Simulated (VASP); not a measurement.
Level of theory: PBEsol GGA, VASP's PBE PAW potentials (set 64) (plane waves; VASP).

VASP ran on this input.

### POSCAR
```
NbC
1.0
  0.0000000000   2.2240795032   2.2240795032
  2.2240795032   0.0000000000   2.2240795032
  2.2240795032   2.2240795032   0.0000000000
Nb C
1 1
Cart
  0.0000000000   0.0000000000   0.0000000000
  2.2240795032   2.2240795032   2.2240795032
```

**KPOINTS**
```
Automatic mesh
0
Gamma
14 14 14
0 0 0
```

INCAR:
```
SYSTEM = NbC
PREC = Accurate; ENCUT = 520; LREAL = .FALSE.
LASPH = .TRUE.
EDIFF = 1E-7; NELM = 100; ALGO = Normal
LMAXMIX = 4
ISMEAR = 1; SIGMA = 0.1
GGA = PS
ISIF = 2
LWAVE = .FALSE.; LCHARG = .FALSE.
```

POTCAR, in this order: Nb_sv C (PBE.64 set). Program: vasp_std.

Output

OSZICAR:
```
       N       E                     dE             d eps       ncg     rms          rms(c)
DAV:   1     0.149857669305E+03    0.14986E+03   -0.93104E+03  2496   0.143E+03
DAV:   2    -0.157536136463E+02   -0.16561E+03   -0.15875E+03  2884   0.497E+02
DAV:   3    -0.248541801912E+02   -0.91006E+01   -0.86304E+01  3600   0.946E+01
DAV:   4    -0.254184679448E+02   -0.56429E+00   -0.54638E+00  3812   0.229E+01
DAV:   5    -0.254412962149E+02   -0.22828E-01   -0.22796E-01  3852   0.388E+00    0.133E+01
DAV:   6    -0.219855332143E+02    0.34558E+01   -0.17690E+01  3860   0.376E+01    0.395E+00
DAV:   7    -0.218693133584E+02    0.11622E+00   -0.64417E-01  3344   0.860E+00    0.238E+00
DAV:   8    -0.218604285255E+02    0.88848E-02   -0.12242E-01  3084   0.348E+00    0.503E-01
DAV:   9    -0.218584020037E+02    0.20265E-02   -0.24800E-02  3736   0.111E+00    0.305E-01
DAV:  10    -0.218584541099E+02   -0.52106E-04   -0.12758E-03  3392   0.462E-01    0.935E-02
DAV:  11    -0.218583779820E+02    0.76128E-04   -0.56715E-04  3536   0.179E-01    0.266E-02
DAV:  12    -0.218583768833E+02    0.10987E-05   -0.30342E-05  3752   0.742E-02    0.558E-03
DAV:  13    -0.218583763522E+02    0.53115E-06   -0.25419E-06  3320   0.135E-02    0.298E-03
DAV:  14    -0.218583763998E+02   -0.47678E-07   -0.32637E-07  2788   0.877E-03
   1 F= -.21858376E+02 E0= -.21858080E+02  d E =-.889601E-03
```

File OUTCAR:
```
------------------------ aborting loop because EDIFF is reached ----------------------------------------
  FORCE on cell =-STRESS in cart. coord.  units (eV):
  Direction    XX          YY          ZZ          XY          YZ          ZX
  --------------------------------------------------------------------------------------
  Total       -0.0024775     -0.0024775     -0.0024775      0.0000000      0.0000000      0.0000000
  in kB       -0.1804057     -0.1804057     -0.1804057      0.0000000      0.0000000      0.0000000
  external PRESSURE =      -0.1804057 kB  Pullay stress =       0.0000000 kB
  volume of cell :       22.00
      direct lattice vectors                 reciprocal lattice vectors
     0.000000000  2.224079503  2.224079503    -0.224812107  0.224812107  0.224812107
     2.224079503  0.000000000  2.224079503     0.224812107 -0.224812107  0.224812107
     2.224079503  2.224079503  0.000000000     0.224812107  0.224812107 -0.224812107
  FREE ENERGIE OF THE ION-ELECTRON SYSTEM (eV)
  ---------------------------------------------------
  free  energy   TOTEN  =       -21.8583763998 eV

  energy  without entropy=      -21.8574867993  energy(sigma->0) =      -21.85807987
```
(Selected blocks of OUTCAR.)

The compound is NbC in the rock salt structure. It was relaxed first. The electron count is odd and the run is not spin-polarised, which forces a metal.
